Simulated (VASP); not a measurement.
# LaMg (Pm-3m) in VASP: notebook, part 2 of 2

VASP 6.6.1. Earlier steps stand in the parts before.

### Step 3. Relaxation of cell and atoms, PBEsol

This run uses another cell than the first one, of 31.17 Å³/atom.

File INCAR:

```
ALGO = Fast
EDIFF = 1E-6
EDIFFG = -0.005
ENCUT = 600
GGA = PS
IBRION = 2
ISIF = 3
ISMEAR = 0
LASPH = True
LCHARG = False
LREAL = False
LWAVE = False
NELM = 80
NSW = 100
PREC = Accurate
SIGMA = 0.1
```

File KPOINTS:

```
k-points
0
Gamma
  10 10 10
```

File POSCAR:

```
LaMg
1.0
    3.9649987888      0.0000000000      0.0000000000
    0.0000000000      3.9649987888      0.0000000000
    0.0000000000      0.0000000000      3.9649987888
La Mg
1 1
Direct
    0.0000000000      0.0000000000      0.0000000000
    0.5000000000      0.5000000000      0.5000000000
```

Potentials or basis: VASP PAW PBE potentials, release 64 (La, Mg).

Launch:

```
$ cat potpaw_PBE.64/La/POTCAR potpaw_PBE.64/Mg/POTCAR > POTCAR
$ mpirun -np 1 vasp_std > vasp.out
```

OUTCAR:

```text
EDIFF = 1E-6
   EDIFFG = -0.005
   ENCUT = 600
   GGA = PS
   IBRION = 2
   ISIF = 3
   ISMEAR = 0
   LASPH = True
   LREAL = False
   NELM = 80
   NSW = 100
   PREC = Accurate

 ion  position               nearest neighbor table
   1  0.000  0.000  0.000-   2 3.43   2 3.43   2 3.43   2 3.43   2 3.43   2 3.43   2 3.43   2 3.43

   2  0.500  0.500  0.500-   1 3.43   1 3.43   1 3.43   1 3.43   1 3.43   1 3.43   1 3.43   1 3.43

  LATTYP: Found a simple cubic cell.
 ALAT       =     3.9649987888

  Lattice vectors:

 A1 = (   3.9649987888,   0.0000000000,   0.0000000000)
 A2 = (   0.0000000000,   3.9649987888,   0.0000000000)
 A3 = (   0.0000000000,   0.0000000000,   3.9649987888)

Analysis of symmetry for initial positions (statically):
=====================================================================
 Subroutine PRICEL returns:
 Original cell was already a primitive cell.

 Routine SETGRP: Setting up the symmetry group for a
 simple cubic supercell.

 Subroutine GETGRP returns: Found 48 space group operations
 (whereof 48 operations were pure point group operations)
 out of a pool of 48 trial point group operations.

The static configuration has the point symmetry O_h .

Analysis of symmetry for dynamics (positions and initial velocities):
=====================================================================
 Subroutine PRICEL returns:
 Original cell was already a primitive cell.

 Routine SETGRP: Setting up the symmetry group for a
 simple cubic supercell.

 Subroutine GETGRP returns: Found 48 space group operations
 (whereof 48 operations were pure point group operations)
 out of a pool of 48 trial point group operations.

The dynamic configuration has the point symmetry O_h .

 Subroutine INISYM returns: Found 48 space group operations
 (whereof 48 operations are pure point group operations),
 and found     1 'primitive' translations

[... 169 lines left out ...]
      1.98250      1.98250      1.98250         0.000000      0.000000      0.000000
 -----------------------------------------------------------------------------------
    total drift:                                0.000000      0.000000      0.000000

  FREE ENERGIE OF THE ION-ELECTRON SYSTEM (eV)
  ---------------------------------------------------
  free  energy   TOTEN  =        -7.2540645949 eV

  energy  without entropy=       -7.2459511664  energy(sigma->0) =       -7.25000788

--------------------------------------- Ionic step        2  -------------------------------------------

 number of electron      13.0000002 magnetization

 Free energy of the ion-electron system (eV)
  ---------------------------------------------------
  ext. energy  EPLUGINS =         0.00000000
  ---------------------------------------------------
  free energy    TOTEN  =        -7.26776652 eV

  energy without entropy =       -7.26109482  energy(sigma->0) =       -7.26443067

 E-fermi :   5.7025     XC(G=0):  -9.2770

 val. band max:        5.6481154877   @ k =   0.2000   0.2000   0.1000
 cond. band min:       5.7579844635   @ k =   0.4000   0.0000   0.0000
 fundamental gap:      0.1098689758
 Fermi energy:         5.7024801164

 k-point     1 :       0.0000    0.0000    0.0000
  band No.  band energies     occupation
      1     -27.1008      2.00000
      2     -10.5408      2.00000
      3     -10.5408      2.00000
      4     -10.5408      2.00000
      5       0.8292      2.00000
      6       5.0601      2.00000
      7       5.0601      2.00000
      8       7.4820      0.00000
      9       7.4855      0.00000
     10       7.5096      0.00000
[... 287 lines left out ...]
 k-point    24 :       0.3000    0.1000    0.1000
  band No.  band energies     occupation
      1     -27.0656      2.00000
      2     -10.9137      2.00000
      3     -10.5590      2.00000
      4     -10.5520      2.00000
      5       2.2014      2.00000
      6       5.0989      2.00000
      7       5.6381      1.63780
      8       6.8693      0.00000
      9       7.0550      0.00000
     10       7.5256      0.00000

 [... further k-points ...]
[... 5 lines left out ...]
  --------------------------------------------------------------------------------------
  -------------------------------------------------------------------------------------
  Total       -0.0096926     -0.0096926     -0.0096926     -0.0000000      0.0000000      0.0000000
  in kB       -0.2603562     -0.2603562     -0.2603562     -0.0000000      0.0000000      0.0000000
  external PRESSURE =      -0.2603562 kB  Pullay stress =       0.0000000 kB

 VOLUME and BASIS-vectors are now :
 -----------------------------------------------------------------------------
  energy-cutoff  :      600.00
  volume of cell :       59.65
      direct lattice vectors                 reciprocal lattice vectors
     3.907158991 -0.000000000  0.000000000     0.255940442  0.000000000  0.000000000
    -0.000000000  3.907158991 -0.000000000     0.000000000  0.255940442  0.000000000
    -0.000000000 -0.000000000  3.907158991    -0.000000000  0.000000000  0.255940442

 POSITION                                       TOTAL-FORCE (eV/Angst)
 -----------------------------------------------------------------------------------
      0.00000      0.00000      0.00000         0.000000     -0.000000      0.000000
      1.95358      1.95358      1.95358        -0.000000      0.000000      0.000000
 -----------------------------------------------------------------------------------
    total drift:                                0.000000      0.000000      0.000000

  FREE ENERGIE OF THE ION-ELECTRON SYSTEM (eV)
  ---------------------------------------------------
  free  energy   TOTEN  =        -7.2677665243 eV

  energy  without entropy=       -7.2610948224  energy(sigma->0) =       -7.26443067

 reached required accuracy - stopping structural energy minimisation
```

OSZICAR:

```text
N       E                     dE             d eps       ncg     rms          rms(c)
DAV:   1     0.119504991575E+03    0.11950E+03   -0.47929E+03  1120   0.161E+03
DAV:   2     0.229881682506E+01   -0.11721E+03   -0.11596E+03  1792   0.214E+02
DAV:   3    -0.644748075214E+01   -0.87463E+01   -0.86365E+01  1372   0.927E+01
[... 53 lines left out ...]
RMM:  31    -0.726776026953E+01   -0.33698E-05   -0.38241E-05  1204   0.505E-02    0.238E-03
RMM:  32    -0.726776294005E+01   -0.26705E-05   -0.27259E-05   989   0.444E-02    0.165E-03
RMM:  33    -0.726776473184E+01   -0.17918E-05   -0.18620E-05   966   0.378E-02    0.192E-03
RMM:  34    -0.726776560349E+01   -0.87164E-06   -0.11570E-05   943   0.294E-02    0.369E-03
RMM:  35    -0.726776652434E+01   -0.92085E-06   -0.95546E-06   927   0.248E-02
   2 F= -.72677665E+01 E0= -.72644307E+01  d E =-.137019E-01
```

CONTCAR:

```text
LaMg
   1.00000000000000
     3.9071589906829631   -0.0000000000000000    0.0000000000000000
    -0.0000000000000000    3.9071589906829631   -0.0000000000000000
    -0.0000000000000000   -0.0000000000000000    3.9071589906829631
  La              Mg
     1     1
Direct
     0.0000000000000000    0.0000000000000000    0.0000000000000000
     0.5000000000000000    0.5000000000000000    0.5000000000000000

  0.00000000E+00  0.00000000E+00  0.00000000E+00
  0.00000000E+00  0.00000000E+00  0.00000000E+00
```

Wall time 68 s (1 thread of Intel Xeon 6975P-C (Granite Rapids), shared host); peak memory 0.25 GiB.

What came out:

* Free energy: -7.2678 eV
* Relaxed volume: 29.82 Å³/atom
* Relaxed cell: a = 3.907 Å, b = 3.907 Å, c = 3.907 Å, α = 90.00°, β = 90.00°, γ = 90.00°
* Space group after relaxing (to 0.1 Å): Pm-3m (No. 221)
* Energy gained by relaxing: 6.9 meV/atom
* Ionic steps: 2
* Pressure after relaxing: 0.0 GPa
* Band gap on the k mesh: zero (an odd number of electrons rules out a gap without spin polarisation)

Step by step:
| step | energy change (eV) | largest force (eV/Å) | pressure (GPa) | volume (Å³) |
| --- | --- | --- | --- | --- |
| 1 | 0.0000 | 0.0000 | -1.55 | 62.33 |
| 2 | -0.0137 | 0.0000 | -0.03 | 59.65 |

Final structure:
```xyz
2
Lattice="3.9072 0.0000 0.0000 0.0000 3.9072 0.0000 0.0000 0.0000 3.9072" Properties=species:S:1:pos:R:3 pbc="T T T"
La    0.0000    0.0000    0.0000
Mg    1.9536    1.9536    1.9536
```

Levels at points of the mesh, in eV from the Fermi level:
| k point | band 5 | band 6 | band 7 | band 8 | band 9 | band 10 |
| --- | --- | --- | --- | --- | --- | --- |
| (0.00, 0.00, 0.00) | -4.87 | -0.64 | -0.64 | 1.78 | 1.78 | 1.81 |
| (0.50, 0.00, 0.00) | -2.34 | -1.97 | 0.17 | 1.30 | 1.30 | 1.46 |
| (0.50, 0.50, 0.00) | -2.95 | -0.16 | 0.61 | 0.61 | 1.79 | 1.82 |
| (0.50, 0.50, 0.50) | -1.63 | -1.63 | -1.63 | 0.35 | 1.87 | 1.88 |

Caveat: the PAW data sets were made with another functional, which shifts forces and pressure a little; spin-orbit coupling is left out, which moves the levels of the heavy elements.
